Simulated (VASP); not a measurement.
Level of theory: r2SCAN meta-GGA, VASP's PBE PAW potentials (set 64) (plane waves; VASP 6.6.1).

VASP input:

### INCAR
```
ALGO  =  Normal
EDIFF  =  1E-6
EDIFFG  =  -0.02
ENCUT  =  520
IBRION  =  2
ISIF  =  3
ISMEAR  =  0
LASPH  =  T
LCHARG  =  F
LMAXMIX  =  6
LMIXTAU  =  T
LREAL  =  F
LWAVE  =  F
METAGGA  =  R2SCAN
NELM  =  100
NSW  =  60
PREC  =  Accurate
SIGMA  =  0.05
SYSTEM  =  K3AuO
```

File POSCAR:
```
K3AuO
1.0
  5.2243900000   0.0000000000   0.0000000000
  0.0000000000   5.2243900000   0.0000000000
  0.0000000000   0.0000000000   5.2243900000
K Au O
3 1 1
direct
  0.0000000000   0.5000000000   0.5000000000
  0.5000000000   0.0000000000   0.5000000000
  0.5000000000   0.5000000000   0.0000000000
  0.0000000000   0.0000000000   0.0000000000
  0.5000000000   0.5000000000   0.5000000000
```

**KPOINTS**
```
kpoints
0
Gamma
 4 4 4
0 0 0
```

POTCAR, in this order: K_sv Au O (PBE.64 set). Program: vasp_std.

The resulting files:

**OSZICAR**
```
       N       E                     dE             d eps       ncg     rms          rms(c)
DAV:   1     0.277903396139E+03    0.27790E+03   -0.21694E+04   520   0.156E+03
DAV:   2    -0.691725494972E+02   -0.34708E+03   -0.34010E+03   684   0.423E+02
DAV:   3    -0.969388518756E+02   -0.27766E+02   -0.27670E+02   796   0.104E+02
DAV:   4    -0.979328961458E+02   -0.99404E+00   -0.99227E+00   750   0.193E+01
DAV:   5    -0.979889879600E+02   -0.56092E-01   -0.56084E-01   790   0.307E+00    0.118E+01
DAV:   6    -0.829362203351E+02    0.15053E+02   -0.26568E+01   670   0.289E+01    0.634E+00
DAV:   7    -0.781243375564E+02    0.48119E+01   -0.27952E+00   676   0.977E+00    0.430E+00
DAV:   8    -0.823194593701E+02   -0.41951E+01   -0.11238E+00   536   0.775E+00    0.154E+00
DAV:   9    -0.778725448885E+02    0.44469E+01   -0.12342E+00   528   0.679E+00    0.485E-01
DAV:  10    -0.787429442475E+02   -0.87040E+00   -0.79143E-01   532   0.576E+00    0.368E-01
DAV:  11    -0.787492401787E+02   -0.62959E-02   -0.23329E-02   690   0.928E-01    0.284E-01
DAV:  12    -0.787433183810E+02    0.59218E-02   -0.89903E-03   538   0.701E-01    0.312E-01
DAV:  13    -0.787637375988E+02   -0.20419E-01   -0.37381E-02   542   0.117E+00    0.144E-01
DAV:  14    -0.787692754701E+02   -0.55379E-02   -0.35690E-03   544   0.467E-01    0.123E-01
DAV:  15    -0.787690106529E+02    0.26482E-03   -0.11246E-03   570   0.154E-01    0.122E-01
DAV:  16    -0.787690208218E+02   -0.10169E-04   -0.29735E-04   544   0.127E-01    0.662E-02
DAV:  17    -0.787693325578E+02   -0.31174E-03   -0.11922E-03   562   0.238E-01    0.251E-02
DAV:  18    -0.787694581578E+02   -0.12560E-03   -0.53252E-05   576   0.488E-02    0.191E-02
DAV:  19    -0.787695195791E+02   -0.61421E-04   -0.51777E-05   560   0.426E-02    0.734E-03
DAV:  20    -0.787695624467E+02   -0.42868E-04   -0.32969E-05   608   0.370E-02    0.992E-03
DAV:  21    -0.787695658601E+02   -0.34134E-05   -0.27980E-06   440   0.141E-02    0.694E-03
DAV:  22    -0.787695659660E+02   -0.10584E-06   -0.38236E-06   454   0.105E-02
   1 F= -.78769566E+02 E0= -.78769566E+02  d E =-.787696E+02
```

### OUTCAR
```
------------------------ aborting loop because EDIFF is reached ----------------------------------------
  FORCE on cell =-STRESS in cart. coord.  units (eV):
  Direction    XX          YY          ZZ          XY          YZ          ZX
  --------------------------------------------------------------------------------------
  Total        0.0542700      0.0542700      0.0542700      0.0000000      0.0000000     -0.0000000
  in kB        0.6097669      0.6097669      0.6097669      0.0000000      0.0000000     -0.0000000
  external PRESSURE =       0.6097669 kB  Pullay stress =       0.0000000 kB
  volume of cell :      142.60
      direct lattice vectors                 reciprocal lattice vectors
     5.224390000  0.000000000  0.000000000     0.191409906  0.000000000  0.000000000
     0.000000000  5.224390000  0.000000000     0.000000000  0.191409906  0.000000000
     0.000000000  0.000000000  5.224390000     0.000000000  0.000000000  0.191409906
 POSITION                                       TOTAL-FORCE (eV/Angst)
 -----------------------------------------------------------------------------------
      0.00000      2.61219      2.61219         0.000000      0.000000      0.000000
      2.61219      0.00000      2.61219         0.000000      0.000000      0.000000
      2.61219      2.61219      0.00000         0.000000      0.000000      0.000000
      0.00000      0.00000      0.00000         0.000000      0.000000      0.000000
      2.61219      2.61219      2.61219         0.000000      0.000000      0.000000
 -----------------------------------------------------------------------------------
    total drift:                                0.000000      0.000000     -0.000000
  FREE ENERGIE OF THE ION-ELECTRON SYSTEM (eV)
  ---------------------------------------------------
  free  energy   TOTEN  =       -78.7695659660 eV

  energy  without entropy=      -78.7695659660  energy(sigma->0) =      -78.76956597

 reached required accuracy - stopping structural energy minimisation
```
(Selected blocks of OUTCAR.)

The structure comes from a computed database's K3AuO entry (Pm-3m); how it stands against other phases isn't given here. The cell was not relaxed at this level. The start is the result of an earlier pass.
